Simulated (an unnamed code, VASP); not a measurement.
## ZrO2 (zirconia glass) in two plane-wave programs

Aim: how closely do two programs agree when they are given the same cell, functional and k mesh? Of the first pair: The structure shown is the start of the unnamed-code relaxation below; VASP solves that cell, so the two are compared at the walk's first step.

Method: plane waves, with VASP 6.6.1 beside it; PBE, in the unnamed code.

## (1) The starting structure

The cell holds 36 atoms: 12 Zr and 24 O. Cell: a = 7.698 Å, b = 7.698 Å, c = 7.698 Å, α = 90.0°, β = 90.0°, γ = 90.0°. As first built, before any earlier steps moved the atoms or strained the cell (in the runner's words): kind zirconia glass; units_of_the_quenched_model {'ZrO2': 12}; melt_K 3000; rate_K_ps 20; atoms 36.

## (2) the unnamed code: relaxation, PBE

The unnamed code runs on its PAW soft_1 files.

The two programs are compared at the cell with which this relaxation starts, whose forces are those of its first step.

input.yaml reads:

```yaml
crystal:
  lattice:
    - [7.6975944322, 0.0, 0.0]
    - [0.0, 7.6975944322, 0.0]
    - [0.0, 0.0, 7.6975944322]
  atoms:
    - { symbol: Zr, position: [0.989693, 0.265093, 0.646228] }
    - { symbol: Zr, position: [0.538143, 0.76547, 0.136282] }
    - { symbol: Zr, position: [0.81579, 0.87908, 0.443883] }
    - { symbol: Zr, position: [0.248591, 0.686961, 0.469139] }
    - { symbol: Zr, position: [0.680749, 0.152213, 0.029568] }
    - { symbol: Zr, position: [0.221558, 0.098328, 0.276961] }
    - { symbol: Zr, position: [0.933261, 0.532049, 0.204089] }
    - { symbol: Zr, position: [0.553441, 0.389147, 0.394111] }
    - { symbol: Zr, position: [0.410749, 0.077778, 0.717861] }
    - { symbol: Zr, position: [0.297322, 0.41265, 0.004702] }
    - { symbol: Zr, position: [0.021635, 0.840394, 0.870931] }
    - { symbol: Zr, position: [0.652128, 0.56732, 0.76499] }
    - { symbol: O, position: [0.440523, 0.229213, 0.159398] }
    - { symbol: O, position: [0.752979, 0.332162, 0.212985] }
    - { symbol: O, position: [0.163273, 0.967187, 0.051923] }
    - { symbol: O, position: [0.729036, 0.955872, 0.202123] }
    - { symbol: O, position: [0.883912, 0.102858, 0.850299] }
    - { symbol: O, position: [0.087674, 0.474271, 0.508983] }
    - { symbol: O, position: [0.011866, 0.07468, 0.460529] }
    - { symbol: O, position: [0.092913, 0.596671, 0.975646] }
    - { symbol: O, position: [0.769733, 0.64219, 0.002016] }
    - { symbol: O, position: [0.027725, 0.751741, 0.327507] }
    - { symbol: O, position: [0.361832, 0.21363, 0.486578] }
    - { symbol: O, position: [0.448373, 0.617881, 0.931331] }
    - { symbol: O, position: [0.548292, 0.306818, 0.850716] }
    - { symbol: O, position: [0.849594, 0.746389, 0.680989] }
    - { symbol: O, position: [0.460009, 0.572968, 0.581043] }
    - { symbol: O, position: [0.102997, 0.320386, 0.172509] }
    - { symbol: O, position: [0.75564, 0.385501, 0.58953] }
    - { symbol: O, position: [0.700274, 0.643724, 0.335885] }
    - { symbol: O, position: [0.63348, 0.017256, 0.577863] }
    - { symbol: O, position: [0.377061, 0.879899, 0.326745] }
    - { symbol: O, position: [0.375901, 0.551074, 0.249295] }
    - { symbol: O, position: [0.208305, 0.25065, 0.80387] }
    - { symbol: O, position: [0.222574, 0.868907, 0.679496] }
    - { symbol: O, position: [0.526637, 0.954881, 0.930546] }
  symmetry: { detect: false }
kpoints:
  mp_grid: { grid: [2, 2, 2] }
scf:
  occupations: { method: fermi_dirac, width: 0.05 }
hamiltonian:
  xc: pbe
  pseudopotentials: { kind: paw, paw: { folder: soft_1 } }
output:
  forces: true
  stress: true
relax:
  f_tol: 0.04
  max_steps: 100
  escape_saddle: false
  cell: { stress_tol: 0.4, fix: [] }
```

Launch:

```sh
> dft run input.yaml --threads 4 --pin off --max-ram 16384MiB --backend cpu --events-out ev --progress --plain --runs-dir out
```

Numbers of over 12 decimals in the logs are rounded to 6 here.

What it wrote:

```text
Engine: dft, x86_64-unknown-linux-gnu
Pseudopotentials: kind: paw
Pseudopotential: Zr, paw, valence charge 12, recommended cutoff 420 eV (normal), soft_1/Zr.paw
Pseudopotential: O, paw, valence charge 6, recommended cutoff 420 eV (normal), soft_1/O.paw
Functional definition: PBE
  parameter kappa = 0.804
  parameter beta = 0.066725
  exchange = pbe_x(kappa = kappa, mu = beta*pi^2/3)
  correlation = pbe_c(beta = beta)
Crystal: 36 atoms, lattice volume = 456.105 Å³
Basis set: ecut = 420 eV, 8925 PW (Γ), exchange–correlation on 108×108×108 points (8 copies of the dense FFT grid, shifted against one another)
Bands: 180, of which v1, the nominal top of the filled ones, is band 144 counted from 1 (143 counted from 0)
Symmetry: 1 space group operations
k-points: 8
Non-local potential: Zr, projectors of the file, l = 0: 3, l = 1: 2, l = 2: 2, l = 3: 1
Non-local potential: O, projectors of the file, l = 0: 2, l = 1: 2, l = 2: 1
PAW form: soft (Blöchl's): semilocal exchange-correlation on the pseudo side does not see the compensation charge
PAW one-centre angular grid: Zr, 590 points (default); XC on 64 Gauss nodes
PAW one-centre angular grid: O, 110 points (default); XC on 64 Gauss nodes
Initial density: superposition of atomic densities (chi_scale 0.1, normalization cell, long waves kept (reshape's long-wave potential 0.06 eV rms))
Initial wavefunctions: pseudopotential atomic-orbital guess
Functional: x = pbe(κ = 0.804, μ = 0.219515), c = pbe(β = 0.066725)
SCF iter   1: F=—  HF=-63884.551725 eV  |F-HF|=—  |Δ(HF+E_count)|=         —  Δρ=5.53e-2  dr2=1.49e1  ethr=3.10e-3  ⟨swp⟩=5.2  Hψ=5398  notcnv=0  defer=23
preconditioner: auto → Resta (q_TF=auto, 2.527 Å⁻¹)  ε∞=4.0  [insulator: Δε(μ)=3.014 eV  Ē_g=16.393 eV  σ=0.050 eV  W_gap=1.00  n_scr=122 (ndim 8)  ℏωp=28.3 eV  f_vac=0.000  D(μ)=0.00/eV (n_scr^D=0)  ε∞_Penn≈4.0]
SCF iter   2: F=—  HF=-63882.854829 eV  |F-HF|=—  |Δ(HF+E_count)|=    1.70e0  Δρ=3.06e-2  dr2=4.45e0  ethr=3.10e-3  ⟨swp⟩=3.0  Hψ=2471  notcnv=0  defer=236
SCF iter   3: F=—  HF=-63882.508148 eV  |F-HF|=—  |Δ(HF+E_count)|=   3.47e-1  Δρ=6.06e-3  dr2=2.32e-1  ethr=1.54e-3  ⟨swp⟩=3.5  Hψ=2169  notcnv=0  defer=236
SCF iter   4: F=—  HF=-63882.548969 eV  |F-HF|=—  |Δ(HF+E_count)|=   4.08e-2  Δρ=1.95e-3  dr2=1.47e-2  ethr=8.05e-5  ⟨swp⟩=2.5  Hψ=2058  notcnv=0  defer=236
SCF iter   5: F=—  HF=-63882.563625 eV  |F-HF|=—  |Δ(HF+E_count)|=   1.47e-2  Δρ=5.35e-4  dr2=1.29e-3  ethr=5.10e-6  ⟨swp⟩=2.5  Hψ=2077  notcnv=0  defer=230
SCF iter   6: F=—  HF=-63882.564978 eV  |F-HF|=—  |Δ(HF+E_count)|=   1.35e-3  Δρ=2.73e-4  dr2=2.72e-4  ethr=4.47e-7  ⟨swp⟩=2.0  Hψ=2192  notcnv=0  defer=230
SCF iter   7: F=—  HF=-63882.565073 eV  |F-HF|=—  |Δ(HF+E_count)|=   9.54e-5  Δρ=4.94e-5  dr2=1.13e-5  ethr=9.44e-8  ⟨swp⟩=2.0  Hψ=1974  notcnv=0  defer=230
SCF iter   8: F=—  HF=-63882.566245 eV  |F-HF|=—  |Δ(HF+E_count)|=   1.17e-3  Δρ=2.40e-5  dr2=2.22e-6  ethr=3.91e-9  ⟨swp⟩=2.0  Hψ=2345  notcnv=0  defer=230
SCF iter   9: F=—  HF=-63882.566246 eV  |F-HF|=—  |Δ(HF+E_count)|=   6.45e-7  Δρ=5.82e-6  dr2=1.67e-7  ethr=7.72e-10  ⟨swp⟩=2.0  Hψ=1974  notcnv=0  defer=230
SCF iter  10: F=-63882.566246 eV  HF=-63882.566246 eV  |F-HF|=2.58e-9  |Δ(HF+E_count)|=   1.20e-7  Δρ=1.77e-6  dr2=1.48e-8  ethr=3.47e-11  ⟨swp⟩=4.0  Hψ=4334  notcnv=0
SCF 1 converged in 10 iterations: F = -63882.566246 eV  dr2 = 1.48e-8
  greatest PAW one-centre occupation: 0.998 electrons in one spin orbital (limit 2), on the Zr atom at site 4 (counted from 0), in its partial waves of l = 0
relax step   1: F+E_penalty+E_count = -63882.56624572 eV  Δ(F+E_penalty+E_count) = +0.000e0 eV  max|allowed force component| = 1.243e0 eV/Å  Δτ_max = 0.0000 Å  P = +0.134 GPa  Ω = 456.105 Å³  (10 SCF iters, dr2 threshold 1.00e-7 eV, accepted)
[...]
relax step   8: F+E_penalty+E_count = -63883.48725406 eV  Δ(F+E_penalty+E_count) = -5.153e-3 eV  max|allowed force component| = 2.193e-2 eV/Å  Δτ_max = 0.0311 Å  P = -0.039 GPa  Ω = 463.478 Å³  energy of the carried Pulay correction = -1.615e-2 eV  (9 SCF iters, accepted)
[...]
relax step   9: F+E_penalty+E_count = -63883.51670732 eV  Δ(F+E_penalty+E_count) = -2.945e-2 eV  max|allowed force component| = 2.197e-2 eV/Å  Δτ_max = 0.0000 Å  P = +0.071 GPa  Ω = 463.478 Å³  stress off target by 2.64e-1 GPa  SCF on the basis re-selected at this cell (its energy is not comparable with the rows above)  (5 SCF iters)
basis re-selected at this cell: Δ(F+E_penalty+E_count) = -2.945e-2 eV, ΔP = +0.110 GPa vs the last step (what re-selecting the basis moved, of the pressure what is left beyond the Pulay correction that the steps carried, after the strain that the cell walked since its last selection, with what the two solves' SCF thresholds leave and, on support functions, any second-order correction that the steps lacked; it is no m [...]
SCF converged after 5 iterations
Free energy (F): -63883.516707 eV
Harris-Foulkes:  -63883.516707 eV  (|F-HF|=4.99e-9)
Internal energy: -63883.516707 eV  (E = F + TS)
E sigma→0 (E₀):  -63883.516707 eV
Fermi energy:    10.743170 eV
--- Per-component energies (eV) ---
  E_band       = -1498.334232
  E_kinetic    = 7843.092963
  E_local      = -16543.441153  (includes V_loc(G=0)·N_el)
  E_nonlocal   = 2118.689637
  E_hartree    = 5824.132283
  E_xc         = -3590.287121
  E_vxc        = -4405.343820  (∫ρ·V_xc dr)
  E_paw        = -39461.792769  (= ΣΔE_a)
  E_vpaw       = -2159.617734  (= ΣTr[D̂ρ^β])
  E_aug_tail   = 0.018261  (compensation charges beyond the density's cutoff)
  E_ewald      = -20073.928809
  E_smearing   = -0.000000  (= −TS)
  E_closure    = -0.000000  (closes the sum)
  Σ components = -63883.516707   (vs F -63883.516707, Δ=0.00e0)
--- Forces (eV/Å), atoms counted from 1 ---
  atom   1  Zr    -0.00297693     0.00551527    -0.02001405
  atom   2  Zr     0.00712681     0.00949402    -0.00547111
  atom   3  Zr    -0.00400803     0.01074120     0.01436616
  atom   4  Zr    -0.00856698    -0.00672229     0.01577626
  atom   5  Zr    -0.02196588     0.00992125     0.00441751
  atom   6  Zr     0.00476552    -0.00082110    -0.00160397
  atom   7  Zr     0.00657400    -0.00612033    -0.01815385
  atom   8  Zr    -0.00477526     0.00064966    -0.01694258
  atom   9  Zr     0.00917718    -0.01280785     0.00994118
  atom  10  Zr     0.00961759    -0.00028583     0.00362656
  atom  11  Zr     0.00204764    -0.01026679     0.01435276
  atom  12  Zr     0.00548723     0.00840599     0.00169857
  atom  13  O     -0.00115475     0.00086207     0.00226381
  atom  14  O      0.00664603     0.00274556     0.00039819
  atom  15  O     -0.01283875    -0.00757779    -0.00635527
  atom  16  O     -0.00215172    -0.00403483     0.00015494
  atom  17  O      0.00655266    -0.01883588     0.01132800
  atom  18  O      0.01371330     0.01700424     0.01136510
  atom  19  O     -0.00111568     0.00096249     0.00992461
  atom  20  O     -0.00221347    -0.00284593    -0.00310448
  atom  21  O      0.00738893     0.00188713    -0.00551272
  atom  22  O     -0.00245049     0.00193479    -0.00205813
  atom  23  O     -0.00849716     0.00295774     0.00031288
  atom  24  O     -0.00371490    -0.00601655     0.00415248
[...]
atom  29  O      0.00898936    -0.00705835     0.00491214
  atom  30  O      0.00349917     0.00147283     0.00386492
  atom  31  O      0.00182533     0.00521876    -0.00774329
  atom  32  O      0.00526351    -0.00719735    -0.00207309
  atom  33  O     -0.00543117     0.00434497    -0.00162896
  atom  34  O     -0.00253769     0.00105766    -0.00112097
  atom  35  O     -0.00056063     0.00469377     0.00301764
  atom  36  O     -0.00708686     0.00411532    -0.00664397
  max |Σ_I F_I| component: 9.07e-6 eV/Å
--- Stress (GPa, compression-positive) ---
        0.033414      -0.084267       0.083420
       -0.084267       0.034315      -0.101732
        0.083420      -0.101732       0.146202
  P = ⅓ Tr σ = 0.0713 GPa (0.713 kbar)
--- Relaxed structure (8 steps of the walk, 7 accepted, 1 SCFs on fresh bases) ---
  F+E_penalty+E_count = -63883.51670732 eV   max|allowed force component| = 2.197e-2 eV/Å   (the final SCF, on the basis selected at the relaxed cell)
  cell:  # Å, volume = 463.4782 Å³
    - [7.711508, -0.132802, 0.075156]
    - [-0.132802, 7.700173, -0.105809]
    - [0.075156, -0.105809, 7.809769]
  atoms:
    - { symbol: Zr, position: [0.996846, 0.264006, 0.646098] }
    - { symbol: Zr, position: [0.534493, 0.769431, 0.140247] }
    - { symbol: Zr, position: [0.808566, 0.876670, 0.444744] }
    - { symbol: Zr, position: [0.253007, 0.681285, 0.481480] }
    - { symbol: Zr, position: [0.690050, 0.144372, 0.021034] }
    - { symbol: Zr, position: [0.213192, 0.097725, 0.266467] }
    - { symbol: Zr, position: [0.933770, 0.543280, 0.177965] }
    - { symbol: Zr, position: [0.549877, 0.389584, 0.381720] }
    - { symbol: Zr, position: [0.420139, 0.077560, 0.711678] }
    - { symbol: Zr, position: [0.302560, 0.404389, -0.00143593] }
    - { symbol: Zr, position: [0.021709, 0.825604, 0.872487] }
    - { symbol: Zr, position: [0.659456, 0.560817, 0.758721] }
    - { symbol: O, position: [0.428868, 0.230552, 0.161992] }
    - { symbol: O, position: [0.747309, 0.343459, 0.198462] }
    - { symbol: O, position: [0.108917, 0.965577, 0.067612] }
    - { symbol: O, position: [0.720113, 0.968590, 0.209248] }
    - { symbol: O, position: [0.879067, 0.106516, 0.841838] }
    - { symbol: O, position: [0.112766, 0.484918, 0.574128] }
    - { symbol: O, position: [0.0067992, 0.082650, 0.456278] }
    - { symbol: O, position: [0.106269, 0.594704, 0.968919] }
    - { symbol: O, position: [0.791495, 0.671106, -0.010720] }
    - { symbol: O, position: [0.032342, 0.727067, 0.341066] }
    - { symbol: O, position: [0.370646, 0.217842, 0.490203] }
    - { symbol: O, position: [0.459710, 0.612878, 0.934635] }
    - { symbol: O, position: [0.549238, 0.299171, 0.851337] }
    - { symbol: O, position: [0.845243, 0.746438, 0.672128] }
    - { symbol: O, position: [0.480644, 0.580174, 0.579671] }
    - { symbol: O, position: [0.103379, 0.334550, 0.178944] }
    - { symbol: O, position: [0.759339, 0.376500, 0.587625] }
    - { symbol: O, position: [0.701931, 0.653027, 0.320531] }
    - { symbol: O, position: [0.616805, -0.011682, 0.573526] }
    - { symbol: O, position: [0.361250, 0.884653, 0.311295] }
    - { symbol: O, position: [0.381254, 0.553200, 0.260125] }
    - { symbol: O, position: [0.209056, 0.240454, 0.810016] }
    - { symbol: O, position: [0.224598, 0.867744, 0.688246] }
    - { symbol: O, position: [0.512961, 0.958479, 0.938239] }
```

The job ended after 1.8 min (4 threads of Intel Xeon Platinum 8259CL at 2.50GHz (Skylake/Cascade Lake), shared host; peak memory 2 GiB).

## (3) VASP: single point, PBE, start cell, pair 1

The same cell, functional, mesh and smearing now go to VASP, with its own data sets.

Lines of VASP's logs that name or quote its potential files are left out.

INCAR reads:

```
SYSTEM = ZrO2
PREC = Accurate
ENCUT = 520
EDIFF = 1E-06
NELM = 120
ISMEAR = -1
SIGMA = 0.05
LREAL = Auto
ALGO = Normal
GGA = PE
NBANDS = 172
LASPH = .TRUE.
LORBIT = 11
LWAVE = .FALSE.
LCHARG = .FALSE.
ISIF = 2
GGA_COMPAT = .FALSE.
EFERMI = MIDGAP
KPAR = 4
```

POSCAR reads:

```
ZrO2
1.0
    7.6975940000      0.0000000000      0.0000000000
    0.0000000000      7.6975940000      0.0000000000
    0.0000000000      0.0000000000      7.6975940000
Zr O
12 24
Direct
    0.9896930132      0.2650929628      0.6462280292
    0.5381430873      0.7654700936      0.1362820642
    0.8157901027      0.8790800086      0.4438829847
    0.2485910533      0.6869610167      0.4691390583
    0.6807490756      0.1522130162      0.0295679403
    0.2215580609      0.0983279970      0.2769609569
    0.9332610943      0.5320489753      0.2040889660
    0.5534409843      0.3891470504      0.3941110690
    0.4107489951      0.0777779394      0.7178610615
    0.2973219944      0.4126499787      0.0047019887
    0.0216349420      0.8403940244      0.8709310987
    0.6521280546      0.5673199964      0.7649900735
    0.4405229738      0.2292130502      0.1593979885
    0.7529790477      0.3321619716      0.2129849925
    0.1632729656      0.9671870197      0.0519229775
    0.7290359819      0.9558720556      0.2021230270
    0.8839120380      0.1028579839      0.8502990675
    0.0876740187      0.4742710514      0.5089830667
    0.0118660454      0.0746799584      0.4605289653
    0.0929130583      0.5966709858      0.9756460265
    0.7697329841      0.6421900142      0.0020159546
    0.0277250268      0.7517409986      0.3275070106
    0.3618320218      0.2136299992      0.4865780139
    0.4483730890      0.6178809898      0.9313310107
    0.5482919728      0.3068180785      0.8507160809
    0.8495940420      0.7463890665      0.6809890207
    0.4600090626      0.5729679949      0.5810429856
    0.1029969884      0.3203859544      0.1725089684
    0.7556400091      0.3855009760      0.5895300532
    0.7002740077      0.6437240000      0.3358850831
    0.6334800199      0.0172560413      0.5778630310
    0.3770610661      0.8798990957      0.3267449543
    0.3759009633      0.5510740109      0.2492950395
    0.2083049587      0.2506500083      0.8038700144
    0.2225739627      0.8689070897      0.6794960867
    0.5266370245      0.9548810966      0.9305460901
```

KPOINTS reads:

```
Automatic mesh
0
Gamma
2 2 2
0 0 0
```

The projector-augmented-wave data sets are Zr_sv and O (PBE family, release 64).

Launch:

```sh
> mpirun -np 4 vasp_std
```

What it wrote:

```text
[banner, memory and clock lines left out]
running    4 mpi-ranks, on    1 nodes
[...]
LDA part: xc-table for (Slater+PW92), standard interpolation
 POSCAR, INCAR and KPOINTS ok, starting setup
[...]
entering main loop
       N       E                     dE             d eps       ncg     rms          rms(c)
DAV:   1     0.302125040116E+04    0.30213E+04   -0.16027E+05  2752   0.170E+03
DAV:   2    -0.108582046179E+03   -0.31298E+04   -0.30178E+04  3256   0.486E+02
DAV:   3    -0.389816825619E+03   -0.28123E+03   -0.27966E+03  3432   0.140E+02
DAV:   4    -0.411914788510E+03   -0.22098E+02   -0.22077E+02  4688   0.316E+01
[...]
DAV:  15    -0.339097408387E+03   -0.11096E-04   -0.55001E-05  3392   0.194E-02    0.773E-03
DAV:  16    -0.339097410881E+03   -0.24943E-05   -0.99116E-06  3352   0.974E-03    0.522E-03
DAV:  17    -0.339097410606E+03    0.27534E-06   -0.18452E-06  2040   0.391E-03
   1 F= -.33909741E+03 E0= -.33909741E+03  d E =-.903358E-12
```

Parts of OUTCAR (step 3):

```text
  Total        0.7053344     -0.1838882      3.4138023     -4.1445948     -3.3338379      4.3601951
  in kB        2.4776540     -0.6459509     11.9917881    -14.5588697    -11.7108943     15.3162168
  external PRESSURE =       4.6078304 kB  Pullay stress =       0.0000000 kB

 POSITION                                       TOTAL-FORCE (eV/Angst)
 -----------------------------------------------------------------------------------
      7.61826      2.04058      4.97440         0.451023     -0.080080     -1.000929
      4.14241      5.89228      1.04904        -0.106038     -0.348129     -0.000298
      6.27962      6.76680      3.41683        -1.233646      0.675587      0.772147
      1.91355      5.28795      3.61124        -0.264153     -0.547277      0.366654
      5.24013      1.17167      0.22760         0.903650     -0.262122     -0.571808
      1.70546      0.75689      2.13193        -0.193452     -0.307155     -0.961721
      7.18386      4.09550      1.57099         0.268905      0.194399     -0.685542
      4.26016      2.99550      3.03371        -0.401141     -0.500679     -0.662950
      3.16178      0.59870      5.52580         1.022335     -0.347749     -0.626640
      2.28866      3.17641      0.03619         0.248837     -0.222998     -0.623324
      0.16654      6.46901      6.70407         1.113303      0.292139      1.092387
      5.01982      4.36700      5.88858         0.173630     -0.143588      0.103779
      3.39097      1.76439      1.22698        -0.506952     -0.086437      0.599513
      5.79613      2.55685      1.63947        -0.052827      0.183170      0.547290
[...]
-----------------------------------------------------------------------------------
    total drift:                                0.006326     -0.024724     -0.005153

  FREE ENERGIE OF THE ION-ELECTRON SYSTEM (eV)
  ---------------------------------------------------
  free  energy   TOTEN  =      -339.0974106060 eV

  energy  without entropy=     -339.0974106060  energy(sigma->0) =     -339.09741061

[... 3 further parts left out ...]
[key lines of the parts left out:]
E-fermi :   6.9226
```

The run ends at a pressure of 0.46 GPa, with forces up to 1.6 eV/Å.

## (4) Side by side

Known differences besides the potentials themselves: the cutoff is 420 eV in the unnamed code and 520 eV in VASP (PREC = Accurate, projectors in real space). Total energies have different zeros and are not compared.

Forces on 9 of the 36 atoms, those with the largest forces and the largest differences (eV/Å; atoms numbered as in POSCAR):

| atom | unnamed code x, y, z | VASP x, y, z |
| --- | --- | --- |
| Zr1 | 0.459, -0.077, -1.014 | 0.451, -0.080, -1.001 |
| Zr3 | -1.243, 0.674, 0.768 | -1.234, 0.676, 0.772 |
| Zr5 | 0.874, -0.271, -0.576 | 0.904, -0.262, -0.572 |
| Zr6 | -0.179, -0.306, -0.976 | -0.193, -0.307, -0.962 |
| Zr9 | 1.038, -0.340, -0.634 | 1.022, -0.348, -0.627 |
| Zr11 | 1.131, 0.296, 1.102 | 1.113, 0.292, 1.092 |
| O19 | -0.212, 0.799, 0.425 | -0.206, 0.785, 0.416 |
| O25 | -0.222, -0.004, -0.177 | -0.228, 0.014, -0.193 |
| O36 | -0.155, 0.081, 0.086 | -0.166, 0.054, 0.087 |

The forces differ by 9.5 meV/Å r.m.s., which is 2.3 % of the r.m.s. force of 0.409 eV/Å (both taken over all components).

## (5) the unnamed code: relaxation, PBE

This run makes the geometry at which the two programs are then compared. The cell compared in this pair holds 463.48 Å³, against 456.11 Å³ for the pair before.

The structure compared here is the end of the unnamed-code relaxation.

This is the run of step 2 again, met here at its other cell.

(Continued in part 2 of 2.)

[Lines on the potential files, build, host, timing and source positions are cut from VASP's logs without a mark.]

[Logs are printed without paths, hosts, clocks, repeated set-up lines and the standing remarks that a program may print on its own settings, such as how far it seeks lower states.]

[Hosts, paths, dates, database ids (printed as entryN), source tags and the programs' standing remarks are cut or masked in the printed files.]

[VASP runs that did not converge can be left out without a line of their own.]
